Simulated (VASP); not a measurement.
All values below come from r2SCAN meta-GGA, VASP's PBE PAW potentials (set 64) (plane waves; VASP).

A VASP calculation is set up with these files.

**INCAR**
```
METAGGA=R2SCAN
LWAVE=.FALSE.
SIGMA=0.1
LMAXMIX=4   # l cut-off of mixed one-centre charges
LCHARG=.FALSE.
LREAL=.FALSE.   # projection in real space or not
ENCUT=400
SYSTEM=Ag
EDIFF=1E-6
PREC=Accurate
LASPH=.TRUE.
ISMEAR=1   # Methfessel-Paxton
ISIF=2
ALGO=Normal
NELM=100
LMIXTAU=.TRUE.
```

**POSCAR**
```
Ag
2.8806360
  0.0000000000   0.6896893603   0.7241053712
  0.7157190287   0.0000000000   0.7241053712
  0.7157190287   0.6896893603   0.0000000000
Ag
1
Direct
  0.0000000000   0.0000000000   0.0000000000
```

File KPOINTS:
```
Automatic mesh
0
Gamma
14 14 14
0 0 0
```

POTCAR, in this order: Ag (PBE.64 set). Program: vasp_std.

Output

### OSZICAR
```
       N       E                     dE             d eps       ncg     rms          rms(c)
DAV:   1     0.155012327566E+02    0.15501E+02   -0.49827E+03  8153   0.904E+02
DAV:   2    -0.244981065601E+02   -0.39999E+02   -0.38021E+02  7906   0.188E+02
DAV:   3    -0.248180015650E+02   -0.31990E+00   -0.31983E+00  8846   0.201E+01
DAV:   4    -0.248189930903E+02   -0.99153E-03   -0.99150E-03  8512   0.995E-01
DAV:   5    -0.248190040199E+02   -0.10930E-04   -0.10929E-04  8594   0.922E-02    0.603E+00
DAV:   6    -0.211975199304E+02    0.36215E+01   -0.78545E+00  7738   0.320E+01    0.506E+00
DAV:   7    -0.213470664340E+02   -0.14955E+00   -0.53606E-01  7726   0.735E+00    0.250E+00
DAV:   8    -0.213365456231E+02    0.10521E-01   -0.31702E-02  7741   0.167E+00    0.132E-01
DAV:   9    -0.213512490180E+02   -0.14703E-01   -0.30266E-02  7890   0.137E+00    0.175E-01
DAV:  10    -0.213510790580E+02    0.16996E-03   -0.17207E-03  7876   0.518E-01    0.681E-02
DAV:  11    -0.213543376792E+02   -0.32586E-02   -0.51826E-03  7805   0.609E-01    0.628E-02
DAV:  12    -0.213541319385E+02    0.20574E-03   -0.23466E-04  8556   0.152E-01    0.524E-02
DAV:  13    -0.213542277990E+02   -0.95861E-04   -0.17071E-04  7852   0.142E-01    0.230E-02
DAV:  14    -0.213542867644E+02   -0.58965E-04   -0.10043E-04  8028   0.843E-02    0.619E-03
DAV:  15    -0.213542858802E+02    0.88420E-06   -0.57932E-06  8030   0.269E-02
   1 F= -.21354286E+02 E0= -.21354248E+02  d E =-.113186E-03
```

### OUTCAR
```
------------------------ aborting loop because EDIFF is reached ----------------------------------------
  FORCE on cell =-STRESS in cart. coord.  units (eV):
  Direction    XX          YY          ZZ          XY          YZ          ZX
  --------------------------------------------------------------------------------------
  Total        0.1115270      0.2110210      0.0553410      0.0000000      0.0000000      0.0000000
  in kB       10.4567705     19.7853292      5.1887755      0.0000000      0.0000000      0.0000000
  external PRESSURE =      11.8102917 kB  Pullay stress =       0.0000000 kB
  volume of cell :       17.09
      direct lattice vectors                 reciprocal lattice vectors
     0.000000000  1.986744000  2.085884000    -0.242515252  0.251668056  0.239706523
     2.061726000  0.000000000  2.085884000     0.242515252 -0.251668056  0.239706523
     2.061726000  1.986744000  0.000000000     0.242515252  0.251668056 -0.239706523
 POSITION                                       TOTAL-FORCE (eV/Angst)
 -----------------------------------------------------------------------------------
      0.00000      0.00000      0.00000         0.000000      0.000000      0.000000
 -----------------------------------------------------------------------------------
    total drift:                               -0.000000     -0.000000     -0.000000
  FREE ENERGIE OF THE ION-ELECTRON SYSTEM (eV)
  ---------------------------------------------------
  free  energy   TOTEN  =       -21.3542858802 eV

  energy  without entropy=      -21.3541726944  energy(sigma->0) =      -21.35424815
```
(Selected blocks of OUTCAR.)

The compound is Ag in the fcc structure. The cell was not relaxed at this level and is strained from cubic to face-centred orthorhombic (Fmmm), so the stress differs along x, y and z. The run is one of a series of settings (GGA removed, LMIXTAU = .TRUE., METAGGA = R2SCAN against the base run), some of them coarse on purpose.
